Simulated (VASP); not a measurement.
Computed with PBE GGA, VASP's PBE PAW potentials (set 64) (plane waves; VASP).

A VASP calculation is set up with these files.

### INCAR
```
ALGO = Normal
DIPOL = 0.5 0.5 0.5
EDIFF = 1E-6
ENCUT = 450
GGA = PE
IDIPOL = 3
ISMEAR = 0
LASPH = T
LCHARG = F
LDIPOL = T
LMAXMIX = 4
LORBIT = 11
LREAL = F
LVHAR = T
LWAVE = F
NELM = 100
NELMIN = 4
PREC = Normal
SIGMA = 0.05
SYSTEM = GaN(110) slab
```

File KPOINTS:
```
Automatic mesh
0
Gamma
5 6 1
0 0 0
```

**POSCAR**
```
GaN(110) slab
1.0
  4.5502311772   0.0000000000   0.0000000000
  0.0000000000   3.2174996727   0.0000000000
  0.0000000000   0.0000000000  24.7528227146
Ga N
6 6
Cart
  4.3608003975   0.0000000000  16.1936380257
  2.3016228070   1.6087498363  14.8469187870
  0.0367978101   0.0000000000  13.1613106426
  2.3119133987   1.6087498363  11.5915120720
  0.0265072184   0.0000000000   9.9059039276
  2.0856848089   1.6087498363   8.5591846889
  1.1871679701   0.0000000000  14.8080120453
  3.4535823837   1.6087498363  16.4365203411
  1.1731643693   0.0000000000  11.5631556021
  3.4482799579   1.6087498363  13.1896671125
  1.1784667951   0.0000000000   8.3163023735
  3.4622835587   1.6087498363   9.9448106693
```

POTCAR, in this order: Ga_d N (PBE.64 set). Program: vasp_std. Read from the step before: WAVECAR.

The resulting files:

**OSZICAR**
```
       N       E                     dE             d eps       ncg     rms          rms(c)
DAV:   1    -0.698224934981E+02   -0.69822E+02   -0.77360E-05  2088   0.256E-01    0.128E-02
DAV:   2    -0.698224856060E+02    0.78921E-05   -0.46824E-05  2112   0.139E-01    0.333E-03
DAV:   3    -0.698224862559E+02   -0.64989E-06   -0.13674E-05  1944   0.243E-02    0.296E-03
DAV:   4    -0.698224862890E+02   -0.33091E-07   -0.21111E-06  1152   0.100E-02
   1 F= -.69822486E+02 E0= -.69822486E+02  d E =-.175084E-16
```

**OUTCAR**
```
------------------------ aborting loop because EDIFF is reached ----------------------------------------
  FORCE on cell =-STRESS in cart. coord.  units (eV):
  Direction    XX          YY          ZZ          XY          YZ          ZX
  --------------------------------------------------------------------------------------
  Total       -0.5397039      0.4151751     -1.1436615      0.0000000      0.0000000      0.0000000
  in kB       -2.3861044      1.8355455     -5.0562831      0.0000000      0.0000000      0.0000000
  external PRESSURE =      -1.8689473 kB  Pullay stress =       0.0000000 kB
  volume of cell :      362.39
      direct lattice vectors                 reciprocal lattice vectors
     4.550231177  0.000000000  0.000000000     0.219769054  0.000000000  0.000000000
     0.000000000  3.217499673  0.000000000     0.000000000  0.310800342  0.000000000
     0.000000000  0.000000000 24.752822715     0.000000000  0.000000000  0.040399433
 POSITION                                       TOTAL-FORCE (eV/Angst)
 -----------------------------------------------------------------------------------
      4.36080      0.00000     16.19364        -0.004466      0.000000     -0.006825
      2.30162      1.60875     14.84692        -0.007321      0.000000     -0.006672
      0.03680      0.00000     13.16131         0.014059      0.000000      0.008468
      2.31191      1.60875     11.59151         0.014059      0.000000     -0.008468
      0.02651      0.00000      9.90590        -0.007321      0.000000      0.006672
      2.08568      1.60875      8.55918        -0.004466      0.000000      0.006825
      1.18717      0.00000     14.80801         0.003148      0.000000     -0.016409
      3.45358      1.60875     16.43652         0.018008      0.000000     -0.014325
      1.17316      0.00000     11.56316        -0.023428      0.000000      0.013379
      3.44828      1.60875     13.18967        -0.023428      0.000000     -0.013379
      1.17847      0.00000      8.31630         0.018008      0.000000      0.014325
      3.46228      1.60875      9.94481         0.003148      0.000000      0.016409
 -----------------------------------------------------------------------------------
    total drift:                                0.028578      0.000000      0.000163
  FREE ENERGIE OF THE ION-ELECTRON SYSTEM (eV)
  ---------------------------------------------------
  free  energy   TOTEN  =       -69.8224862890 eV

  energy  without entropy=      -69.8224862890  energy(sigma->0) =      -69.82248629

 total charge

# of ion       s       p       d       tot
------------------------------------------
    1        0.856   0.835  10.143  11.834
    2        0.784   0.861  10.161  11.806
    3        0.786   0.856  10.154  11.795
    4        0.786   0.856  10.154  11.795
    5        0.784   0.861  10.161  11.806
    6        0.856   0.835  10.143  11.834
    7        1.238   2.472   0.000   3.709
    8        1.254   2.423   0.000   3.677
    9        1.234   2.470   0.000   3.704
   10        1.234   2.470   0.000   3.704
   11        1.254   2.423   0.000   3.677
   12        1.238   2.472   0.000   3.709
--------------------------------------------------
tot         12.302  19.834  60.917  93.053
```
(Selected blocks of OUTCAR.)

At this cut-off the stress carries a Pulay error, which pulls relaxed volumes low.

The cell is a thin slab with vacuum, built from GaN (zinc blende, a metastable form; wurtzite is the usual one): (110) face.
